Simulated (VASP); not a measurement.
Computed with PBEsol GGA, VASP's PBE PAW potentials (set 64) (plane waves; VASP 6.6.1).

Input for VASP

**KPOINTS**
```
Automatic mesh
0
Gamma
9 9 7
0 0 0
```

**INCAR**
```
SYSTEM = PtTe2
PREC = Accurate; ENCUT = 500; LREAL = F
LASPH = T
EDIFF = 1E-6; NELM = 100; ALGO = Normal
LMAXMIX = 6
ISMEAR = 1; SIGMA = 0.1
GGA = PS
IBRION = 2; NSW = 40; ISIF = 3
EDIFFG = -0.02; PSTRESS = 300
LWAVE = F; LCHARG = F
```

File POSCAR:
```
PtTe2
1
    1.9546626453    -3.3855732725     0.0000000000
    1.9546626453     3.3855732725     0.0000000000
    0.0000000000     0.0000000000     4.6239685767
Te Pt
2 1
Direct
  0.3333330000   0.6666670000   0.2833597050
  0.6666670000   0.3333330000   0.7166402950
  0.0000000000   0.0000000000   0.0000000000
```

POTCAR, in this order: Te Pt (PBE.64 set). Program: vasp_std.

Output

OSZICAR:
```
...
DAV:  10    -0.146843031115E+02    0.35193E-04   -0.78003E-04  2413   0.222E-01    0.885E-02
DAV:  11    -0.146843028982E+02    0.21329E-06   -0.83689E-05  2469   0.779E-02    0.409E-02
DAV:  12    -0.146843011731E+02    0.17251E-05   -0.12246E-05  2343   0.332E-02    0.315E-02
DAV:  13    -0.146842991329E+02    0.20402E-05   -0.42255E-06  2022   0.176E-02    0.729E-03
DAV:  14    -0.146842991356E+02   -0.27001E-08   -0.37413E-07  1119   0.434E-03
   1 F= -.32249600E+01 E0= -.32250156E+01  d E =-.322496E+01
       N       E                     dE             d eps       ncg     rms          rms(c)
DAV:   1    -0.165222129866E+02   -0.18379E+01   -0.94019E+01  2343   0.913E+01    0.229E+01
DAV:   2    -0.122895574855E+02    0.42327E+01   -0.21138E+01  2161   0.423E+01    0.723E+00
DAV:   3    -0.118400030195E+02    0.44955E+00   -0.11932E+00  2210   0.113E+01    0.219E+00
DAV:   4    -0.117115465243E+02    0.12846E+00   -0.30590E-01  2378   0.321E+00    0.138E+00
DAV:   5    -0.116940161097E+02    0.17530E-01   -0.35268E-02  2504   0.151E+00    0.126E+00
DAV:   6    -0.116923612075E+02    0.16549E-02   -0.14956E-02  2273   0.644E-01    0.480E-01
DAV:   7    -0.116924172724E+02   -0.56065E-04   -0.11666E-03  2301   0.305E-01    0.271E-01
DAV:   8    -0.116924299335E+02   -0.12661E-04   -0.12704E-04  2532   0.812E-02    0.224E-02
DAV:   9    -0.116924260454E+02    0.38881E-05   -0.95790E-06  2364   0.248E-02    0.532E-03
DAV:  10    -0.116924258493E+02    0.19616E-06   -0.30033E-07  1189   0.489E-03
   2 F= -.22277242E+01 E0= -.22278177E+01  d E =0.997236E+00
       N       E                     dE             d eps       ncg     rms          rms(c)
DAV:   1    -0.172610727492E+02   -0.55686E+01   -0.57626E+01  2322   0.681E+01    0.121E+01
DAV:   2    -0.146313488743E+02    0.26297E+01   -0.11611E+01  2175   0.389E+01    0.913E+00
DAV:   3    -0.144079601904E+02    0.22339E+00   -0.74797E-01  2238   0.818E+00    0.527E+00
DAV:   4    -0.143241919698E+02    0.83768E-01   -0.12963E-01  2287   0.207E+00    0.288E+00
DAV:   5    -0.142994513849E+02    0.24741E-01   -0.82944E-02  2441   0.165E+00    0.186E+00
DAV:   6    -0.142994584410E+02   -0.70561E-05   -0.78382E-03  2287   0.820E-01    0.927E-01
DAV:   7    -0.142992735696E+02    0.18487E-03   -0.75877E-04  2406   0.284E-01    0.372E-01
DAV:   8    -0.142991581586E+02    0.11541E-03   -0.32489E-04  2217   0.100E-01    0.185E-01
DAV:   9    -0.142991590879E+02   -0.92929E-06   -0.64122E-06  2350   0.187E-02
   3 F= -.33117800E+01 E0= -.33116672E+01  d E =-.868201E-01
       N       E                     dE             d eps       ncg     rms          rms(c)
DAV:   1    -0.142782802325E+02    0.20878E-01   -0.10507E-02  2301   0.942E-01    0.161E-01
DAV:   2    -0.142778013886E+02    0.47884E-03   -0.27258E-03  2175   0.532E-01    0.110E-01
DAV:   3    -0.142777405671E+02    0.60822E-04   -0.17697E-04  2217   0.136E-01    0.373E-02
DAV:   4    -0.142777252803E+02    0.15287E-04   -0.46307E-05  2266   0.377E-02    0.191E-02
DAV:   5    -0.142777237387E+02    0.15417E-05   -0.88105E-06  2406   0.228E-02    0.229E-02
DAV:   6    -0.142777243032E+02   -0.56456E-06   -0.10780E-06  1112   0.880E-03
   4 F= -.33120654E+01 E0= -.33119483E+01  d E =-.871054E-01
       N       E                     dE             d eps       ncg     rms          rms(c)
DAV:   1    -0.142681225824E+02    0.96012E-02   -0.20599E-03  2294   0.413E-01    0.727E-02
DAV:   2    -0.142680262203E+02    0.96362E-04   -0.56620E-04  2182   0.242E-01    0.448E-02
DAV:   3    -0.142680142847E+02    0.11936E-04   -0.38196E-05  2196   0.634E-02    0.167E-02
DAV:   4    -0.142680118381E+02    0.24466E-05   -0.80960E-06  2294   0.160E-02    0.671E-03
DAV:   5    -0.142680116584E+02    0.17976E-06   -0.18604E-06  1084   0.107E-02
   5 F= -.33120789E+01 E0= -.33119600E+01  d E =-.871189E-01
       N       E                     dE             d eps       ncg     rms          rms(c)
DAV:   1    -0.142292842187E+02    0.38728E-01   -0.81288E-01  2259   0.640E+00    0.874E-01
DAV:   2    -0.142241717373E+02    0.51125E-02   -0.49941E-02  2224   0.207E+00    0.415E-01
DAV:   3    -0.142231493055E+02    0.10224E-02   -0.27804E-03  2553   0.520E-01    0.161E-01
DAV:   4    -0.142227727456E+02    0.37656E-03   -0.14349E-03  2378   0.243E-01    0.104E-01
DAV:   5    -0.142227664503E+02    0.62954E-05   -0.90688E-05  2553   0.806E-02    0.109E-01
DAV:   6    -0.142227665104E+02   -0.60098E-07   -0.44085E-06  2231   0.171E-02
   6 F= -.33234402E+01 E0= -.33233012E+01  d E =-.113613E-01
       N       E                     dE             d eps       ncg     rms          rms(c)
DAV:   1    -0.142142078870E+02    0.85586E-02   -0.19905E-02  2273   0.100E+00    0.128E-01
DAV:   2    -0.142140895050E+02    0.11838E-03   -0.12226E-03  2224   0.323E-01    0.698E-02
DAV:   3    -0.142140653201E+02    0.24185E-04   -0.65832E-05  2602   0.799E-02    0.262E-02
DAV:   4    -0.142140562482E+02    0.90720E-05   -0.33461E-05  2301   0.372E-02    0.166E-02
DAV:   5    -0.142140561438E+02    0.10441E-06   -0.22440E-06  1845   0.128E-02
   7 F= -.33236422E+01 E0= -.33235278E+01  d E =-.115633E-01
       N       E                     dE             d eps       ncg     rms          rms(c)
DAV:   1    -0.142376589457E+02   -0.23603E-01   -0.67052E-02  2315   0.195E+00    0.244E-01
DAV:   2    -0.142368298001E+02    0.82915E-03   -0.22860E-03  2413   0.423E-01    0.997E-02
DAV:   3    -0.142366419534E+02    0.18785E-03   -0.38941E-04  2462   0.163E-01    0.694E-02
DAV:   4    -0.142366062756E+02    0.35678E-04   -0.10919E-04  2434   0.848E-02    0.242E-02
DAV:   5    -0.142366022707E+02    0.40049E-05   -0.75736E-06  2476   0.204E-02    0.170E-02
DAV:   6    -0.142366017939E+02    0.47682E-06   -0.13573E-06  1119   0.833E-03
   8 F= -.33243685E+01 E0= -.33242892E+01  d E =-.726325E-03
       N       E                     dE             d eps       ncg     rms          rms(c)
DAV:   1    -0.142427726091E+02   -0.61703E-02   -0.51940E-03  2357   0.542E-01    0.695E-02
DAV:   2    -0.142427078141E+02    0.64795E-04   -0.17853E-04  2399   0.118E-01    0.272E-02
DAV:   3    -0.142426929736E+02    0.14841E-04   -0.30663E-05  2476   0.458E-02    0.181E-02
DAV:   4    -0.142426900181E+02    0.29555E-05   -0.83106E-06  2287   0.235E-02    0.705E-03
DAV:   5    -0.142426895731E+02    0.44506E-06   -0.56683E-07  1091   0.588E-03
   9 F= -.33244038E+01 E0= -.33243326E+01  d E =-.761536E-03
       N       E                     dE             d eps       ncg     rms          rms(c)
DAV:   1    -0.142309566285E+02    0.11733E-01   -0.16036E-02  2189   0.972E-01    0.130E-01
DAV:   2    -0.142305913918E+02    0.36524E-03   -0.20332E-03  2399   0.436E-01    0.852E-02
DAV:   3    -0.142305372679E+02    0.54124E-04   -0.17661E-04  2245   0.130E-01    0.319E-02
DAV:   4    -0.142305212521E+02    0.16016E-04   -0.48486E-05  2490   0.453E-02    0.161E-02
DAV:   5    -0.142305201744E+02    0.10777E-05   -0.57356E-06  2329   0.202E-02    0.175E-02
DAV:   6    -0.142305202433E+02   -0.68971E-07   -0.33246E-07  1091   0.479E-03
  10 F= -.33247554E+01 E0= -.33246999E+01  d E =-.351664E-03
       N       E                     dE             d eps       ncg     rms          rms(c)
DAV:   1    -0.142171189542E+02    0.13401E-01   -0.20317E-02  2210   0.109E+00    0.144E-01
DAV:   2    -0.142166538305E+02    0.46512E-03   -0.25899E-03  2371   0.492E-01    0.993E-02
DAV:   3    -0.142165852337E+02    0.68597E-04   -0.22375E-04  2280   0.146E-01    0.355E-02
DAV:   4    -0.142165647088E+02    0.20525E-04   -0.61935E-05  2455   0.513E-02    0.189E-02
DAV:   5    -0.142165633103E+02    0.13985E-05   -0.72531E-06  2483   0.226E-02    0.203E-02
DAV:   6    -0.142165633847E+02   -0.74350E-07   -0.41305E-07  1056   0.533E-03
  11 F= -.33248861E+01 E0= -.33248452E+01  d E =-.482385E-03
```

**OUTCAR**
```
------------------------ aborting loop because EDIFF is reached ----------------------------------------
  FORCE on cell =-STRESS in cart. coord.  units (eV):
  Direction    XX          YY          ZZ          XY          YZ          ZX
  --------------------------------------------------------------------------------------
  Total       10.8873679     10.8873377     10.8769756      0.0000000      0.0000000      0.0000000
  in kB      299.8813041    299.8804719    299.5950572      0.0000000      0.0000000      0.0000000
  external PRESSURE =      -0.2143890 kB  Pullay stress =     300.0000000 kB
  volume of cell :       58.17
      direct lattice vectors                 reciprocal lattice vectors
     1.936497519 -3.354107438  0.000000000     0.258198110 -0.149070955  0.000000000
     1.936497519  3.354107438 -0.000000000     0.258198110  0.149070955 -0.000000000
     0.000000000  0.000000000  4.477753487    -0.000000000  0.000000000  0.223326274
  FREE ENERGIE OF THE ION-ELECTRON SYSTEM (eV)
  ---------------------------------------------------
  free  energy   TOTEN  =       -14.2165633847 eV

  energy  without entropy=      -14.2164406175  energy(sigma->0) =      -14.21652246
  enthalpy is  TOTEN    =        -3.3248861356 eV   P V=       10.8916772491

 reached required accuracy - stopping structural energy minimisation
```
(Selected blocks of OUTCAR.)

**CONTCAR**
```
PtTe2
   1.00000000000000
     1.9364975193806164   -3.3541074381784686    0.0000000000000000
     1.9364975193806164    3.3541074381784686   -0.0000000000000000
     0.0000000000000000    0.0000000000000000    4.4777534871162690
  Te              Pt
     2     1
Direct
     0.3333330000000032    0.6666669999999968    0.2868611383061375
     0.6666669999999968    0.3333330000000032    0.7131388616938624
     0.0000000000000000    0.0000000000000000    0.0000000000000000
```

**OUTCAR**
```
 val. band max:       12.2927160346   @ k =   0.0000   0.1111   0.1429

 cond. band min:      12.3278068975   @ k =   0.0000   0.2222   0.4286


 Fermi energy:        12.3250368965

 k-point     1 :       0.0000    0.0000    0.0000
  band No.  band energies     occupation
      1      -3.9043      2.00000
      2       2.1117      2.00000
      3       4.0906      2.00000
      4       5.2831      2.00000
      5       5.2831      2.00000
      6       7.7242      2.00000
      7       7.7242      2.00000
      8       9.1652      2.00000
      9      11.5833      2.00000
     10      11.5833      2.00000
     11      12.4417     -0.06978
     12      12.4417     -0.06979
     13      13.2376     -0.00000
     14      15.2424      0.00000
     15      17.5086      0.00000

 k-point     2 :       0.1111    0.0000    0.0000
  band No.  band energies     occupation
      1      -3.7409      2.00000
      2       1.8300      2.00000
      3       4.2738      2.00000
      4       5.3724      2.00000
      5       5.5816      2.00000
      6       7.6073      2.00000
      7       7.6506      2.00000
      8       8.8867      2.00000
      9      10.3396      2.00000
     10      10.7261      2.00000
     11      12.0103      2.00008
     12      13.3805     -0.00000
     13      14.6637      0.00000
     14      15.2847      0.00000
     15      17.4883      0.00000

 k-point     3 :       0.2222    0.0000    0.0000
  band No.  band energies     occupation
      1      -3.2631      2.00000
      2       1.2067      2.00000
      3       4.8015      2.00000
      4       5.6262      2.00000
      5       5.9708      2.00000
      6       7.1975      2.00000
      7       7.4754      2.00000
      8       8.1463      2.00000
      9       9.5067      2.00000
     10       9.6846      2.00000
     11      11.1717      2.00000
     12      14.6025      0.00000
     13      14.7560      0.00000
     14      15.9326      0.00000
     15      17.4359      0.00000
...
```

Energy and stress use the plane-wave basis of the starting cell. Unless said otherwise, spin-orbit coupling is left out, though it shifts the bands of the heavy elements here.

The compound is PtTe2 in the 1T layered structure. This run relaxes it under an external pressure of 30 GPa. Symmetry was kept, so distortions that lower it aren't found.
